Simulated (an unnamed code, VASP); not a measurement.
**One calculation of AgPt6, two programs**

```
Pt Ag
1.0
     2.77469    0.00000    0.00000
     1.38734    2.40295    0.00000
     0.00000    0.00000   30.59313
Pt Ag
6 1
Direct
  0.00000 0.00000 0.28122
  0.33333 0.33333 0.35455
  0.66667 0.66667 0.42688
  0.00000 0.00000 0.49916
  0.33333 0.33333 0.57191
  0.66667 0.66667 0.64562
  0.00000 0.00000 0.72067
```

Alike in both runs: functional LDA; k mesh 18 × 18 × 1; occupations gaussian, width 0.1 eV; no spin polarisation.

The unnamed code relaxed the structure, and its values are those at the end. VASP's run is a single point on that final structure, the one shown.

|  | VASP | unnamed code |
| --- | --- | --- |
| version | VASP 6.6.1 | unnamed code |
| potentials or method | VASP PAW LDA potentials, release 64 (Pt, Ag) | scalar-relativistic, plane waves, PAW |
| plane-wave cutoff (eV) | 520 | 420 |
| valence electrons in the cell | 71 | 127 |

VASP gave:

- rms of the force components (eV/Å): 0.007

**Question.** What did the unnamed code give for the same quantities?

**Answer.** rms of the force components (eV/Å): 0.001.

The two sets of potentials don't hold the same shells in valence.

The runs have no spin-orbit coupling, so splittings on Pt are missing.

Time and hardware:

|  | unnamed code | VASP |
| --- | --- | --- |
| wall time | 47 s | not given |
| run on | 4 threads | 1 core |
| processor | Arm Neoverse V1 | Intel Xeon Platinum 8488C (Sapphire Rapids) |
| launch command | `dft run input.yaml --threads 4 --pin off --max-ram 8192MiB --backend cpu --events-out ev --progress --plain --runs-dir out` | `mpirun -np 1 vasp_std > vasp.out` |

Each run was timed once on a shared host, so it is rough. The unnamed code's time covers its whole relaxation, of 4 steps. The unnamed code was a development build.
